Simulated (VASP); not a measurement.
These are PBE GGA, VASP's PBE PAW potentials (set 64) (plane waves; VASP) values and carry that method's errors.

The input files of a VASP run:

### POSCAR
```
Ti36H less a layer
1
    8.7656683392    -0.0000000000     0.0000000000
    4.3828341696     7.5912916344     0.0000000000
    0.0000000000     0.0000000000    20.8060005416
Ti H
27 1
Direct
  0.0000000000   0.0000000000   0.4443390000
  0.3333330000   0.0000000000   0.4443390000
  0.6666670000   0.0000000000   0.4443390000
  0.0000000000   0.3333330000   0.4443390000
  0.3333330000   0.3333330000   0.4443390000
  0.6666670000   0.3333330000   0.4443390000
  0.0000000000   0.6666670000   0.4443390000
  0.3333330000   0.6666670000   0.4443390000
  0.6666670000   0.6666670000   0.4443390000
 -0.1111110000   0.2222220000   0.5556610000
  0.2222220000   0.2222220000   0.5556610000
  0.5555560000   0.2222220000   0.5556610000
 -0.1111110000   0.5555560000   0.5556610000
  0.2222220000   0.5555560000   0.5556610000
  0.5555560000   0.5555560000   0.5556610000
 -0.1111110000   0.8888890000   0.5556610000
  0.2222220000   0.8888890000   0.5556610000
  0.5555560000   0.8888890000   0.5556610000
  0.0000000000   0.0000000000   0.6669840000
  0.3333330000   0.0000000000   0.6669840000
  0.6666670000   0.0000000000   0.6669840000
  0.0000000000   0.3333330000   0.6669840000
  0.3333330000   0.3333330000   0.6669840000
  0.6666670000   0.3333330000   0.6669840000
  0.0000000000   0.6666670000   0.6669840000
  0.3333330000   0.6666670000   0.6669840000
  0.6666670000   0.6666670000   0.6669840000
  0.4444440000   0.4444440000   0.7233210000
```

File KPOINTS:
```
kpoints
0
Monkhorst-Pack
 2 2 1
0 0 0
```

INCAR:
```
SYSTEM = Ti36H less a layer
PREC = Normal; ENCUT = 400; LREAL = Auto
LASPH = .TRUE.; ISYM = 0
EDIFF = 1E-5; NELM = 100; NELMIN = 4
ALGO = Fast; LMAXMIX = 4
ISMEAR = 1; SIGMA = 0.1
GGA = PE
IBRION = 2; NSW = 60; ISIF = 2
EDIFFG = -0.03
LWAVE = .FALSE.; LCHARG = .FALSE.
```

POTCAR, in this order: Ti H (PBE.64 set). Program: vasp_std.

Output

**OSZICAR**
```
...
RMM:   2    -0.197529817678E+03   -0.54390E-01   -0.59194E-01   997   0.250E+00    0.173E+00
RMM:   3    -0.197464900537E+03    0.64917E-01   -0.13510E-01   828   0.164E+00    0.649E-01
RMM:   4    -0.197473373103E+03   -0.84726E-02   -0.10789E-01  1063   0.636E-01    0.647E-01
RMM:   5    -0.197471440147E+03    0.19330E-02   -0.60414E-02  1076   0.634E-01    0.470E-01
RMM:   6    -0.197469404150E+03    0.20360E-02   -0.32123E-02  1016   0.534E-01    0.375E-01
RMM:   7    -0.197467188673E+03    0.22155E-02   -0.10089E-02   997   0.316E-01    0.233E-01
RMM:   8    -0.197466500762E+03    0.68791E-03   -0.46468E-03  1061   0.180E-01    0.117E-01
RMM:   9    -0.197466476534E+03    0.24229E-04   -0.25819E-03  1078   0.136E-01    0.716E-02
RMM:  10    -0.197466460119E+03    0.16414E-04   -0.89064E-04   986   0.938E-02    0.541E-02
RMM:  11    -0.197466447030E+03    0.13089E-04   -0.39705E-04  1007   0.637E-02    0.362E-02
RMM:  12    -0.197466440322E+03    0.67078E-05   -0.21040E-04  1083   0.350E-02    0.246E-02
RMM:  13    -0.197466435233E+03    0.50898E-05   -0.55209E-05   721   0.206E-02
   6 F= -.19746644E+03 E0= -.19746227E+03  d E =-.287701E-01
       N       E                     dE             d eps       ncg     rms          rms(c)
DAV:   1    -0.197467755574E+03   -0.13153E-02   -0.17948E-01   936   0.127E+00    0.163E-01
RMM:   2    -0.197470640501E+03   -0.28849E-02   -0.30538E-02  1014   0.551E-01    0.392E-01
RMM:   3    -0.197467593263E+03    0.30472E-02   -0.69476E-03   840   0.357E-01    0.187E-01
RMM:   4    -0.197467494857E+03    0.98406E-04   -0.49763E-03  1038   0.141E-01    0.108E-01
RMM:   5    -0.197467582901E+03   -0.88043E-04   -0.31057E-03  1062   0.146E-01    0.101E-01
RMM:   6    -0.197467452223E+03    0.13068E-03   -0.12500E-03   980   0.111E-01    0.655E-02
RMM:   7    -0.197467401564E+03    0.50659E-04   -0.55271E-04  1057   0.654E-02    0.450E-02
RMM:   8    -0.197467371642E+03    0.29923E-04   -0.16907E-04   976   0.388E-02    0.234E-02
RMM:   9    -0.197467368772E+03    0.28696E-05   -0.84354E-05   804   0.259E-02
   7 F= -.19746737E+03 E0= -.19746345E+03  d E =-.297037E-01
       N       E                     dE             d eps       ncg     rms          rms(c)
DAV:   1    -0.197470282194E+03   -0.29106E-02   -0.24621E-01   888   0.156E+00    0.154E-01
RMM:   2    -0.197476778918E+03   -0.64967E-02   -0.29587E-02  1026   0.472E-01    0.562E-01
RMM:   3    -0.197470769733E+03    0.60092E-02   -0.78437E-03   913   0.305E-01    0.209E-01
RMM:   4    -0.197470246651E+03    0.52308E-03   -0.58094E-03  1042   0.181E-01    0.806E-02
RMM:   5    -0.197470390153E+03   -0.14350E-03   -0.30404E-03  1083   0.154E-01    0.944E-02
RMM:   6    -0.197470215130E+03    0.17502E-03   -0.10044E-03   944   0.113E-01    0.541E-02
RMM:   7    -0.197470216666E+03   -0.15362E-05   -0.69644E-04  1119   0.620E-02    0.444E-02
RMM:   8    -0.197470189560E+03    0.27106E-04   -0.16350E-04   985   0.364E-02    0.226E-02
RMM:   9    -0.197470185055E+03    0.45057E-05   -0.51595E-05   704   0.198E-02
   8 F= -.19747019E+03 E0= -.19746618E+03  d E =-.281628E-02
       N       E                     dE             d eps       ncg     rms          rms(c)
DAV:   1    -0.197470800184E+03   -0.61062E-03   -0.67428E-02   936   0.815E-01    0.833E-02
RMM:   2    -0.197472952691E+03   -0.21525E-02   -0.93804E-03  1047   0.260E-01    0.325E-01
RMM:   3    -0.197470939583E+03    0.20131E-02   -0.24654E-03   907   0.171E-01    0.116E-01
RMM:   4    -0.197470792865E+03    0.14672E-03   -0.18552E-03  1046   0.997E-02    0.412E-02
RMM:   5    -0.197470843095E+03   -0.50229E-04   -0.85346E-04  1106   0.763E-02    0.503E-02
RMM:   6    -0.197470798287E+03    0.44808E-04   -0.33567E-04   954   0.625E-02    0.319E-02
RMM:   7    -0.197470797332E+03    0.95424E-06   -0.20253E-04  1028   0.336E-02    0.259E-02
RMM:   8    -0.197470786871E+03    0.10462E-04   -0.38085E-05   610   0.202E-02    0.133E-02
RMM:   9    -0.197470785785E+03    0.10863E-05   -0.14055E-05   470   0.113E-02
   9 F= -.19747079E+03 E0= -.19746672E+03  d E =-.341701E-02
       N       E                     dE             d eps       ncg     rms          rms(c)
DAV:   1    -0.197470516685E+03    0.27019E-03   -0.26964E-01   868   0.163E+00    0.166E-01
RMM:   2    -0.197478588750E+03   -0.80721E-02   -0.35832E-02  1028   0.517E-01    0.629E-01
RMM:   3    -0.197471074873E+03    0.75139E-02   -0.94992E-03   911   0.338E-01    0.232E-01
RMM:   4    -0.197470440758E+03    0.63411E-03   -0.70977E-03  1043   0.197E-01    0.832E-02
RMM:   5    -0.197470626613E+03   -0.18585E-03   -0.34821E-03  1094   0.159E-01    0.100E-01
RMM:   6    -0.197470432812E+03    0.19380E-03   -0.12479E-03   956   0.122E-01    0.606E-02
RMM:   7    -0.197470432153E+03    0.65828E-06   -0.79282E-04  1123   0.654E-02    0.495E-02
RMM:   8    -0.197470396373E+03    0.35780E-04   -0.17808E-04  1000   0.390E-02    0.245E-02
RMM:   9    -0.197470391848E+03    0.45249E-05   -0.62676E-05   756   0.208E-02
  10 F= -.19747039E+03 E0= -.19746620E+03  d E =-.302308E-02
       N       E                     dE             d eps       ncg     rms          rms(c)
DAV:   1    -0.197470989830E+03   -0.59346E-03   -0.13344E-01   868   0.115E+00    0.114E-01
RMM:   2    -0.197474350359E+03   -0.33605E-02   -0.15365E-02  1025   0.347E-01    0.408E-01
RMM:   3    -0.197471239816E+03    0.31105E-02   -0.41126E-03   905   0.224E-01    0.157E-01
RMM:   4    -0.197470934175E+03    0.30564E-03   -0.32449E-03  1042   0.135E-01    0.606E-02
RMM:   5    -0.197471006714E+03   -0.72539E-04   -0.16849E-03  1067   0.117E-01    0.686E-02
RMM:   6    -0.197470906173E+03    0.10054E-03   -0.47007E-04   930   0.795E-02    0.382E-02
RMM:   7    -0.197470907497E+03   -0.13232E-05   -0.35688E-04  1087   0.442E-02    0.301E-02
RMM:   8    -0.197470894962E+03    0.12535E-04   -0.81978E-05   807   0.263E-02    0.155E-02
RMM:   9    -0.197470892231E+03    0.27305E-05   -0.23805E-05   525   0.150E-02
  11 F= -.19747089E+03 E0= -.19746679E+03  d E =-.352346E-02
       N       E                     dE             d eps       ncg     rms          rms(c)
DAV:   1    -0.197472326019E+03   -0.14311E-02   -0.14979E-01   848   0.122E+00    0.108E-01
RMM:   2    -0.197473603934E+03   -0.12779E-02   -0.95654E-03  1028   0.291E-01    0.261E-01
RMM:   3    -0.197472555318E+03    0.10486E-02   -0.24096E-03   899   0.180E-01    0.144E-01
RMM:   4    -0.197472282625E+03    0.27269E-03   -0.21630E-03  1044   0.112E-01    0.587E-02
RMM:   5    -0.197472342688E+03   -0.60063E-04   -0.12317E-03  1072   0.988E-02    0.734E-02
RMM:   6    -0.197472240979E+03    0.10171E-03   -0.54011E-04   914   0.857E-02    0.366E-02
RMM:   7    -0.197472241989E+03   -0.10096E-05   -0.33708E-04  1081   0.424E-02    0.279E-02
RMM:   8    -0.197472228989E+03    0.13000E-04   -0.59959E-05   747   0.258E-02    0.147E-02
RMM:   9    -0.197472228043E+03    0.94634E-06   -0.30320E-05   556   0.160E-02
  12 F= -.19747223E+03 E0= -.19746797E+03  d E =-.133581E-02
       N       E                     dE             d eps       ncg     rms          rms(c)
DAV:   1    -0.197472744917E+03   -0.51593E-03   -0.14832E-01   848   0.121E+00    0.108E-01
RMM:   2    -0.197474172447E+03   -0.14275E-02   -0.10071E-02  1026   0.296E-01    0.274E-01
RMM:   3    -0.197472999862E+03    0.11726E-02   -0.25552E-03   908   0.181E-01    0.147E-01
RMM:   4    -0.197472712897E+03    0.28697E-03   -0.22257E-03  1039   0.116E-01    0.582E-02
RMM:   5    -0.197472782967E+03   -0.70070E-04   -0.12971E-03  1080   0.101E-01    0.749E-02
RMM:   6    -0.197472679629E+03    0.10334E-03   -0.59679E-04   926   0.880E-02    0.383E-02
RMM:   7    -0.197472679575E+03    0.53983E-07   -0.35482E-04  1093   0.443E-02    0.292E-02
RMM:   8    -0.197472665551E+03    0.14023E-04   -0.62736E-05   759   0.264E-02    0.152E-02
RMM:   9    -0.197472664720E+03    0.83145E-06   -0.31788E-05   564   0.160E-02
  13 F= -.19747266E+03 E0= -.19746823E+03  d E =-.177249E-02
```

**OUTCAR**
```
------------------------ aborting loop because EDIFF is reached ----------------------------------------
  FORCE on cell =-STRESS in cart. coord.  units (eV):
  Direction    XX          YY          ZZ          XY          YZ          ZX
  --------------------------------------------------------------------------------------
  Total       -7.6809051     -7.6767771     -0.3111911     -0.0016885     -0.0010989     -0.0000799
  in kB       -8.8886062     -8.8838291     -0.3601210     -0.0019540     -0.0012717     -0.0000925
  external PRESSURE =      -6.0441854 kB  Pullay stress =       0.0000000 kB
  volume of cell :     1384.49
      direct lattice vectors                 reciprocal lattice vectors
     8.765668339  0.000000000  0.000000000     0.114081432 -0.065864944  0.000000000
     4.382834170  7.591291634  0.000000000     0.000000000  0.131729888  0.000000000
     0.000000000  0.000000000 20.806000542     0.000000000  0.000000000  0.048063057
 POSITION                                       TOTAL-FORCE (eV/Angst)
 -----------------------------------------------------------------------------------
     13.13992      7.58634      9.36146         0.006907      0.004079      0.003792
      7.31324      7.58635      9.36154        -0.007117      0.004104      0.003531
     10.22665      7.58581      9.34025         0.000002      0.007193     -0.000985
     10.22661      2.54027      9.36153         0.000011     -0.008222      0.003550
      4.38649      2.53254      9.37867        -0.012693     -0.007330      0.007343
      7.30105      2.53248      9.37870         0.012509     -0.007143      0.007360
     11.68284      5.06367      9.34024         0.006163     -0.003974     -0.001301
      5.84372      5.05669      9.37869         0.000025      0.014411      0.007411
      8.77044      5.06364      9.34033        -0.006693     -0.003894     -0.002459
      8.77836      1.67961     11.56511         0.011409     -0.007203      0.017443
      2.90917      1.67961     11.56513        -0.011177     -0.006726      0.017846
      5.84374      1.67836     11.56170        -0.000106      0.000824      0.000572
     10.22647      4.21147     11.55106         0.002167     -0.007274     -0.004475
      4.37539      4.22165     11.56170         0.000639     -0.000923      0.000537
      7.31213      4.22167     11.56172        -0.001197     -0.000690      0.000392
     11.69280      6.75067     11.55116         0.005261      0.005450     -0.004548
      5.84375      6.76250     11.56513         0.000087      0.012832      0.017903
      8.76047      6.75066     11.55107        -0.005265      0.005310     -0.004377
     13.13188      7.58170     13.76674         0.012823      0.007533     -0.013309
      7.32153      7.58158     13.76660        -0.013080      0.007546     -0.012960
     10.22670      7.58007     13.75601        -0.000134     -0.021327      0.001090
     10.22661      2.54984     13.76658         0.000016     -0.015128     -0.012921
      4.42136      2.55268     13.80427         0.004889      0.002784     -0.010995
      7.26617      2.55266     13.80425        -0.004946      0.002804     -0.010915
     11.67789      5.06656     13.75599        -0.018632      0.010192      0.001424
      5.84375      5.01638     13.80427        -0.000043     -0.005687     -0.010994
      8.77542      5.06650     13.75592         0.018211      0.010530      0.001908
      5.84377      3.37391     14.94305        -0.000038     -0.000074     -0.001863
 -----------------------------------------------------------------------------------
    total drift:                                0.002551      0.002180     -0.005101
  FREE ENERGIE OF THE ION-ELECTRON SYSTEM (eV)
  ---------------------------------------------------
  free  energy   TOTEN  =      -197.4726647199 eV

  energy  without entropy=     -197.4593653655  energy(sigma->0) =     -197.46823160

 reached required accuracy - stopping structural energy minimisation
```
(Selected blocks of OUTCAR.)

CONTCAR:
```
Ti36H less a layer
   1.00000000000000
     8.7656683391999994    0.0000000000000000    0.0000000000000000
     4.3828341695999997    7.5912916344000001    0.0000000000000000
     0.0000000000000000    0.0000000000000000   20.8060005415999996
  Ti              H
    27     1
Direct
     0.9993478177821639    0.9993471578150734    0.4499402272153665
     0.3346304993107404    0.9993490659506176    0.4499443715986597
     0.6670322432390482    0.9992774148896358    0.4489207697964909
     0.9993508402241060    0.3346299609382880    0.4499438803277138
     0.3336112335752353    0.3336112415655650    0.4507676065901542
     0.6661121809515633    0.3336035985924278    0.4507690905045542
     0.9992772432529374    0.6670360610645335    0.4489204481763369
     0.3336019823092314    0.6661170330456970    0.4507684155470036
     0.6670284332295822    0.6670329204091049    0.4489246193266652
     0.8908206820116860    0.2212548636604656    0.5558545475550587
     0.2212546981407691    0.2212551699264650    0.5558557416309029
     0.5561171171041064    0.2210904758907723    0.5556906615483993
     0.8892618841957605    0.5547763181802664    0.5551790358914266
     0.2210917294223297    0.5561172043421708    0.5556904546606012
     0.5561180245124999    0.5561206278642213    0.5556916503178918
     0.8892990608351349    0.8892647377635834    0.5551842174185377
     0.2212519884546645    0.8908233157561944    0.5558553090053924
     0.5547754750007466    0.8892636694987459    0.5551795409209364
     0.9987349733594657    0.9987363933874474    0.6616715944659345
     0.3358901118509685    0.9987212803880878    0.6616648826496603
     0.6674151484380032    0.9985222804185719    0.6611558689074236
     0.9987209703579438    0.3358904861192311    0.6616637377378777
     0.3362633070638922    0.3362636353706864    0.6634753935798254
     0.6608045371425196    0.3362618563597684    0.6634742342415791
     0.9985213295519588    0.6674171221332479    0.6611551602506237
     0.3362604100822636    0.6608068031816962    0.6634753940039246
     0.6674077724054113    0.6674097399656252    0.6611514243294292
     0.4444433061952771    0.4444445655218180    0.7182087218016230
```

The cell holds a wide vacuum, so values per volume refer to the whole cell.

The cell is a thin slab with vacuum, built from Ti (hcp): H adatom in a hollow site of the close-packed face, an end point of a hop between hollow sites.
